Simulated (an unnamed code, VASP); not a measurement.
# SnPtSe2S2 (1T-PtSSe under 1T-SnSSe, AA'): VASP beside the unnamed code

Aim: how closely do two programs agree when they are given the same cell, functional and k mesh? Of the first pair: The structure shown is the start of the unnamed-code relaxation below; VASP solves that cell, so the two are compared at the walk's first step.

Method: plane waves, with VASP 6.6.1 beside it; PBE with D3(BJ), in the unnamed code.

### 1. The structure

The cell holds 6 atoms: 2 Se, 1 Pt, 2 S and 1 Sn. Cell: a = 3.723 Å, b = 3.723 Å, c = 45.420 Å, α = 90.0°, β = 90.0°, γ = 120.0°. Vacuum lies along c.

### 2. The unnamed code: relaxation, PBE with D3(BJ)

The unnamed code runs on its default PAW (the set named soft_2) files.

The two programs are compared at the cell with which this relaxation starts, whose forces are those of its first step.

input.yaml reads:

```yaml
crystal:
  lattice:
    - [3.7225, 0.0, 0.0]
    - [-1.86125, 3.2237795656, 0.0]
    - [0.0, 0.0, 45.4202786646]
  atoms:
    - { symbol: Se, position: [0.6666666667, 0.3333333333, 0.4205170149] }
    - { symbol: Pt, position: [0.0, 0.0, 0.4475529665] }
    - { symbol: S, position: [0.3333333333, 0.6666666667, 0.4672452101] }
    - { symbol: Se, position: [0.6666666667, 0.3333333333, 0.5343958329] }
    - { symbol: Sn, position: [0.3333333333, 0.6666666667, 0.5597907415] }
    - { symbol: S, position: [0.0, 0.0, 0.5794829851] }
  periodic: [true, true, false]
kpoints:
  mp_grid: { grid: [12, 12, 1] }
hamiltonian:
  xc: pbe
  dispersion: d3bj
scf:
  occupations: { method: fermi_dirac, width: 0.05 }
  convergence: { dr2_threshold: 1.0e-09 }
relax:
  f_tol: 0.004
  max_steps: 90
  cell: {}
output:
  write_potential: true
  write_density: true
  volumetric_format: npy
```

The run is started by

```console
dft run input.yaml --threads 2 --pin off --max-ram 4096MiB --backend cpu --events-out ev --progress --plain --runs-dir out
```

Numbers of over 12 decimals in the logs are rounded to 6 here.

Output:

```text
Warning: relax.cell: scf.convergence.dr2_threshold = 1e-9 eV is looser than the 2.02334947118e-10 eV advised for a relaxation that steers and ends on the stress (1e-10 eV for each atom of the cell: 6, times the square of relax.cell.stress_2d_tol = 0.05 N/m over 17.2 Å (the atoms' height at the walk's start and 5 Å past either face), 2.904e-2 GPa, over a crystal's default 0.05). What an SCF threshold leaves in a stress goes as its square root, and in the free energy as the threshold itself, and one threshold admits the most on a small cell: [figures from the program's tests cut] Set scf.convergence.dr2_threshold to 2.02334947118e-10 eV or tighter. [rest of the remark cut]
Engine: dft, x86_64-unknown-linux-gnu
Pseudopotentials: kind: paw
Pseudopotential: Se, paw, valence charge 16, recommended cutoff 420 eV (normal), Se.paw
Pseudopotential: Pt, paw, valence charge 18, recommended cutoff 420 eV (normal), Pt.paw
Pseudopotential: S, paw, valence charge 6, recommended cutoff 420 eV (normal), S.paw
Pseudopotential: Sn, paw, valence charge 14, recommended cutoff 420 eV (normal), Sn.paw
Functional definition: PBE
  parameter kappa = 0.804
  parameter beta = 0.066725
  exchange = pbe_x(kappa = kappa, mu = beta*pi^2/3)
  correlation = pbe_c(beta = beta)
Crystal: 6 atoms, lattice volume = 545.067 Å³
Basis set: ecut = 420 eV, 10723 PW (Γ), exchange–correlation on 50×50×640 points (8 copies of the dense FFT grid, shifted against one another)
Bands: 46, of which v1, the nominal top of the filled ones, is band 38 counted from 1 (37 counted from 0)
Symmetry: 6 space group operations
Space group: P3m1 (ITA 156), of the structure as read, at distance tolerance 8.2e-5 Å
k-points: 19 of 144 (time reversal used)
Non-local potential: Se, projectors of the file, l = 0: 2, l = 1: 2, l = 2: 3, l = 3: 1
Non-local potential: Pt, projectors of the file, l = 0: 3, l = 1: 2, l = 2: 2, l = 3: 1
Non-local potential: S, projectors of the file, l = 0: 2, l = 1: 2, l = 2: 2
Non-local potential: Sn, projectors of the file, l = 0: 2, l = 1: 2, l = 2: 2, l = 3: 2
PAW form: soft (Blöchl's): semilocal exchange-correlation on the pseudo side does not see the compensation charge
PAW one-centre angular grid: Se, 590 points (default); XC on 64 Gauss nodes
PAW one-centre angular grid: Pt, 590 points (default); XC on 64 Gauss nodes
PAW one-centre angular grid: S, 110 points (default); XC on 64 Gauss nodes
PAW one-centre angular grid: Sn, 590 points (default); XC on 64 Gauss nodes
Initial density: superposition of atomic densities (neutral atoms: chi_scale 0, normalization atom), corrected by the library's trained network
Initial wavefunctions: pseudopotential atomic-orbital guess
Functional: x = pbe(κ = 0.804, μ = 0.219515), c = pbe(β = 0.066725)
SCF iter   1: F=—  HF=-31289.960437 eV  |F-HF|=—  |Δ(HF+E_count)|=         —  Δρ=2.16e-3  dr2=5.53e-2  ethr=1.77e-3  ⟨swp⟩=18.4  Hψ=6276  notcnv=0  defer=7
preconditioner: auto → Resta (q_TF=auto, 1.965 Å⁻¹)  ε∞=1.7  [insulator: Δε(μ)=1.023 eV  Ē_g=13.465 eV  σ=0.050 eV  W_gap=1.00  n_scr=46 (ndim 8)  ℏωp=11.0 eV  f_vac=0.761  D(μ)=0.00/eV (n_scr^D=0)  ε∞_Penn≈1.7  vacuum switching on, ρ_ref=1.3e-2 e/Å³]
SCF iter   2: F=—  HF=-31289.959968 eV  |F-HF|=—  |Δ(HF+E_count)|=   4.69e-4  Δρ=1.25e-3  dr2=7.52e-2  ethr=7.28e-5  ⟨swp⟩=4.6  Hψ=2230  notcnv=0  defer=34
SCF iter   3: F=—  HF=-31289.954571 eV  |F-HF|=—  |Δ(HF+E_count)|=   5.40e-3  Δρ=7.95e-4  dr2=2.53e-2  ethr=7.28e-5  ⟨swp⟩=4.3  Hψ=1632  notcnv=0  defer=39
SCF iter   4: F=—  HF=-31289.952740 eV  |F-HF|=—  |Δ(HF+E_count)|=   1.83e-3  Δρ=3.75e-4  dr2=3.82e-3  ethr=3.33e-5  ⟨swp⟩=2.9  Hψ=1429  notcnv=0  defer=35
SCF iter   5: F=—  HF=-31289.952446 eV  |F-HF|=—  |Δ(HF+E_count)|=   2.94e-4  Δρ=1.92e-4  dr2=2.19e-4  ethr=5.03e-6  ⟨swp⟩=2.8  Hψ=1244  notcnv=0  defer=35
SCF iter   6: F=—  HF=-31289.952667 eV  |F-HF|=—  |Δ(HF+E_count)|=   2.21e-4  Δρ=7.69e-5  dr2=3.55e-5  ethr=2.88e-7  ⟨swp⟩=3.3  Hψ=1826  notcnv=0  defer=35
SCF iter   7: F=—  HF=-31289.952586 eV  |F-HF|=—  |Δ(HF+E_count)|=   8.05e-5  Δρ=3.37e-5  dr2=5.91e-6  ethr=4.68e-8  ⟨swp⟩=2.8  Hψ=1434  notcnv=0  defer=35
SCF iter   8: F=—  HF=-31289.952693 eV  |F-HF|=—  |Δ(HF+E_count)|=   1.07e-4  Δρ=1.35e-5  dr2=1.32e-6  ethr=7.78e-9  ⟨swp⟩=3.3  Hψ=1808  notcnv=0  defer=35
[...]
SCF iter   1: F=—  HF=-31293.486757 eV  |F-HF|=—  |Δ(HF+E_count)|=         —  Δρ=1.23e-5  dr2=1.33e-7  ethr=4.80e-7  ⟨swp⟩=5.4  Hψ=9403  notcnv=0
eigensolver tolerance schedule: the retry pair's looser diagonalisation over-reported the residual by 2733.55 of it (diagonalisation noise at 0.73 of the residual, at the tolerance the schedule requests for it); recorded, not acted on — ethr = c·dr2/N_el stays at c = 1.0e-1
preconditioner: auto → Resta (q_TF=auto, 1.970 Å⁻¹)  ε∞=1.8  [insulator: Δε(μ)=0.551 eV  Ē_g=12.632 eV  σ=0.050 eV  W_gap=0.99  n_scr=34 (ndim 8)  ℏωp=11.1 eV  f_vac=0.741  D(μ)=0.01/eV (n_scr^D=0)  ε∞_Penn≈1.8  vacuum switching on, ρ_ref=1.2e-2 e/Å³]
SCF iter   2: F=—  HF=-31293.486826 eV  |F-HF|=—  |Δ(HF+E_count)|=   6.92e-5  Δρ=6.22e-6  dr2=4.14e-8  ethr=1.76e-10  ⟨swp⟩=5.0  Hψ=2954  notcnv=0
SCF iter   3: F=—  HF=-31293.486826 eV  |F-HF|=—  |Δ(HF+E_count)|=   4.99e-8  Δρ=2.04e-6  dr2=1.47e-7  ethr=5.44e-11  ⟨swp⟩=2.9  Hψ=1751  notcnv=0  recentre
SCF iter   4: F=—  HF=-31293.486826 eV  |F-HF|=—  |Δ(HF+E_count)|=   8.08e-9  Δρ=1.25e-6  dr2=4.76e-8  ethr=5.44e-11  ⟨swp⟩=2.8  Hψ=1242  notcnv=0
SCF iter   5: F=—  HF=-31293.486826 eV  |F-HF|=—  |Δ(HF+E_count)|=   1.54e-9  Δρ=5.67e-7  dr2=9.78e-9  ethr=5.44e-11  ⟨swp⟩=2.5  Hψ=1303  notcnv=0
SCF iter   6: F=-31293.486826 eV  HF=-31293.486826 eV  |F-HF|=1.24e-10  |Δ(HF+E_count)|=  5.82e-10  Δρ=2.81e-7  dr2=1.82e-10  ethr=1.32e-12  ⟨swp⟩=13.9  Hψ=7060  notcnv=0
SCF 9 converged in 6 iterations: F = -31293.486826 eV  dr2 = 1.82e-10
relax step   9: F+E_penalty+E_count = -31293.48682625 eV  Δ(F+E_penalty+E_count) = +5.042e-4 eV  max|allowed force component| = 9.473e-4 eV/Å  Δτ_max = 0.0000 Å  P = -0.029 N/m  Ω = 535.972 Å³  fix = [c, alpha, beta]  reactions: c -0.000 N/m  stress off target by 2.88e-2 N/m on what of the cell is left free  SCF on the basis re-selected at this cell (its energy is not comparable with the rows above)  (6 SCF iters)
basis re-selected at this cell: Δ(F+E_penalty+E_count) = +5.042e-4 eV, ΔP = -0.027 N/m vs the last step (what re-selecting the basis moved, of the pressure what is left beyond the Pulay correction that the steps carried, after the strain that the cell walked since its last selection, with what the two solves' SCF thresholds leave and, on support functions, any second-order correction that the steps lacked; it is no m [...]
WARN: The output density's exchange-correlation potential varies sharply where the density is thin. Do not read a vacuum level from v_tot or v_xc, or from such a field of the output density. On a cell that repeats whose density bears no net charge and no dipole along the vacuum's axis use v_es (v_loc + v_h of the components); under efield.dipole_correction with no amplitude use v_es + v_field, which holds any externa [...]
SCF converged after 6 iterations
Free energy (F): -31293.486826 eV
Harris-Foulkes:  -31293.486826 eV  (|F-HF|=1.24e-10)
Internal energy: -31293.486584 eV  (E = F + TS)
E sigma→0 (E₀):  -31293.486705 eV
Entropy (-TS):   -0.000242 eV (-0.040 meV/atom)
Fermi energy:    -5.246609 eV
--- Per-component energies (eV) ---
  E_band       = -2304.077091
  E_kinetic    = 1273.914943
  E_local      = -364445.033444  (includes V_loc(G=0)·N_el)
  E_nonlocal   = -965.572619
  E_hartree    = 181412.771243
  E_xc         = -1044.999741
  E_vxc        = -768.014812  (∫ρ·V_xc dr)
  E_paw        = -18619.090172  (= ΣΔE_a)
  E_vpaw       = -224.912521  (= ΣTr[D̂ρ^β])
  E_aug_tail   = -0.000986  (compensation charges beyond the density's cutoff)
  E_ewald      = 171096.489870
  E_disp       = -1.965678  (pairwise vdW)
  E_smearing   = -0.000242  (= −TS)
  E_closure    = -0.000000  (closes the sum)
  Σ components = -31293.486826   (vs F -31293.486826, Δ=0.00e0)
--- Forces (eV/Å), atoms counted from 1 ---
  atom   1  Se    -0.00000000    -0.00000000     0.00001703
  atom   2  Pt     0.00000000     0.00000000    -0.00094732
  atom   3  S     -0.00000000     0.00000000     0.00045456
  atom   4  Se     0.00000000    -0.00000000     0.00028475
  atom   5  Sn     0.00000000    -0.00000000     0.00073921
  atom   6  S      0.00000000     0.00000000    -0.00054821
  max |Σ_I F_I| component: 2.09e-8 eV/Å
--- 2D stress c σ (N/m, compression-positive) ---
       -0.028771       0.000000      -0.000000
       -0.000000      -0.028771      -0.000000
       -0.000000      -0.000000      -0.000000
  P = ½ c Tr σ = -0.0288 N/m
--- Band table (eV; the first three rows and the last of 19) ---
  k-point 0: bands = [... 34 lower, -6.2888, -6.1285, -5.8475, -5.8475, -3.7272, -3.0179, -3.0179, -2.3729, ... 4 higher]
  k-point 1: bands = [... 34 lower, -6.2746, -6.2580, -5.8657, -5.7230, -3.6027, -3.3387, -3.1302, -1.9559, ... 4 higher]
  k-point 2: bands = [... 34 lower, -6.3762, -6.3217, -5.9417, -5.5839, -4.2492, -3.3530, -3.3359, -1.5904, ... 4 higher]
  k-point 18: bands = [... 34 lower, -7.2114, -7.0303, -6.8686, -6.8432, -4.5044, -3.7710, -3.6750, -0.7960, ... 4 higher]
  the weakly bound empty levels are not read free of the cell's end (no_gap_told)
--- Relaxed structure (8 steps of the walk, 8 accepted, 1 SCFs on fresh bases) ---
  F+E_penalty+E_count = -31293.48682625 eV   max|allowed force component| = 9.473e-4 eV/Å   (the final SCF, on the basis selected at the relaxed cell)
  cell:  # Å, volume = 535.9721 Å³
    - [3.691313, -1.1541527816277875e-18, 0]
    - [-1.845656, 3.196771, 0]
    - [0, 0, 45.4202786646]
  atoms:
    - { symbol: Se, position: [0.666667, 0.333333, 0.413354] }
    - { symbol: Pt, position: [-7.049220812621828e-18, 0, 0.442349] }
    - { symbol: S, position: [0.333333, 0.666667, 0.468123] }
    - { symbol: Se, position: [0.666667, 0.333333, 0.526829] }
    - { symbol: Sn, position: [0.333333, 0.666667, 0.562893] }
    - { symbol: S, position: [2.161161434996291e-17, 0, 0.595437] }
```

Wall time 7.9 min (2 threads of AMD EPYC (Zen 3), shared host); peak memory 0.97 GiB.

The column dr2 measures how far the density is from self-consistency, as an energy; F and HF (Harris–Foulkes) agree once it is small.

### 3. VASP: single point, PBE with D3(BJ), start cell, pair 1

The same cell, functional, mesh and smearing now go to VASP, with its own data sets.

Lines of VASP's logs that name or quote its potential files are left out.

INCAR reads:

```
SYSTEM = SnPtSe2S2
PREC = Accurate
ENCUT = 400
EDIFF = 1E-06
NELM = 120
ISMEAR = -1
SIGMA = 0.05
LREAL = .FALSE.
ALGO = Normal
GGA = PE
IVDW = 12
NBANDS = 30
LASPH = .TRUE.
LORBIT = 11
LWAVE = .FALSE.
LCHARG = .FALSE.
ISIF = 2
LDIPOL = .TRUE.
IDIPOL = 3
DIPOL = 0.5 0.5 0.502
LVHAR = .TRUE.
GGA_COMPAT = .FALSE.
EFERMI = MIDGAP
NELMDL = -8
KPAR = 2
```

POSCAR reads:

```
SnPtSe2S2
1.0
    3.7225000000      0.0000000000      0.0000000000
   -1.8612500000      3.2237800000      0.0000000000
    0.0000000000      0.0000000000     45.4202790000
Se Pt S Sn
2 1 2 1
Direct
    0.6666666667      0.3333333333      0.4205170118
    0.6666666667      0.3333333333      0.5343958367
    0.0000000000      0.0000000000      0.4475529532
    0.3333333333      0.6666666667      0.4672452144
    0.0000000000      0.0000000000      0.5794829882
    0.3333333333      0.6666666667      0.5597907270
```

KPOINTS reads:

```
Automatic mesh
0
Gamma
12 12 1
0 0 0
```

Potentials, in the order of the species: Se, Pt, S and Sn_d (PBE family, release 64).

The run is started by

```console
mpirun -np 2 vasp_std
```

Output:

```text
[banner, memory and clock lines left out]
running    2 mpi-ranks, on    1 nodes
 distrk:  each k-point on    1 cores,    2 groups
 distr:  one band on    1 cores,    1 groups

 POSCAR found type information on POSCAR SePtS Sn
 POSCAR found :  4 types and       6 ions
 LDA part: xc-table for (Slater+PW92), standard interpolation
 POSCAR, INCAR and KPOINTS ok, starting setup
 FFT: planning ... GRIDC
 FFT: planning ... GRID_SOFT
 FFT: planning ... GRID
 WAVECAR not read
 entering main loop
       N       E                     dE             d eps       ncg     rms          rms(c)
DAV:   1     0.382759130937E+03    0.38276E+03   -0.16204E+04  1316   0.101E+03
DAV:   2     0.264297783041E+02   -0.35633E+03   -0.34419E+03  1606   0.237E+02
DAV:   3    -0.236141932249E+02   -0.50044E+02   -0.49021E+02  1446   0.107E+02
DAV:   4    -0.254180849143E+02   -0.18039E+01   -0.17838E+01  1510   0.238E+01
DAV:   5    -0.254684193045E+02   -0.50334E-01   -0.50192E-01  1588   0.363E+00
DAV:   6    -0.254700768212E+02   -0.16575E-02   -0.16571E-02  1656   0.651E-01
DAV:   7    -0.254701323633E+02   -0.55542E-04   -0.55537E-04  1636   0.956E-02
DAV:   8    -0.254701340355E+02   -0.16722E-05   -0.16721E-05  1548   0.155E-02    0.211E+01
DAV:   9    -0.238477909784E+02    0.16223E+01   -0.68804E+00  1300   0.232E+01    0.135E+01
DAV:  10    -0.237465232252E+02    0.10127E+00   -0.30435E+00  1326   0.131E+01    0.520E+00
DAV:  11    -0.235972616061E+02    0.14926E+00   -0.39000E-01  1332   0.529E+00    0.148E+00
DAV:  12    -0.235895069812E+02    0.77546E-02   -0.91156E-02  1334   0.214E+00    0.512E-01
DAV:  13    -0.235873917517E+02    0.21152E-02   -0.13742E-02  1370   0.885E-01    0.292E-01
DAV:  14    -0.235875221163E+02   -0.13036E-03   -0.14404E-03  1468   0.251E-01    0.131E-01
[...]
DAV:  20    -0.235877888273E+02   -0.28574E-04   -0.13229E-06  1062   0.375E-03    0.162E-03
DAV:  21    -0.235878313372E+02   -0.42510E-04   -0.31412E-06  1118   0.422E-03    0.158E-03
DAV:  22    -0.235878429738E+02   -0.11637E-04   -0.37331E-07   956   0.191E-03    0.874E-04
DAV:  23    -0.235878507125E+02   -0.77387E-05   -0.14844E-07   864   0.138E-03    0.597E-04
DAV:  24    -0.235878546400E+02   -0.39275E-05   -0.71685E-08   900   0.112E-03    0.445E-04
DAV:  25    -0.235878578765E+02   -0.32365E-05   -0.48766E-08   846   0.822E-04    0.255E-04
DAV:  26    -0.235878591432E+02   -0.12667E-05   -0.29017E-08   864   0.586E-04    0.218E-04
DAV:  27    -0.235878596798E+02   -0.53665E-06   -0.11308E-08   852   0.447E-04
   1 F= -.25623464E+02 E0= -.25623459E+02  d E =-.922845E-05
```

(Part 1 of 2 ends here.)

[Lines on the potential files, build, host, timing and source positions are cut from VASP's logs without a mark.]

[Logs are printed without paths, hosts, clocks, repeated set-up lines and the standing remarks that a program may print on its own settings, such as how far it seeks lower states.]

[Hosts, paths, dates, database ids (printed as entryN), source tags and the programs' standing remarks are cut or masked in the printed files.]

[VASP runs that did not converge can be left out without a line of their own.]
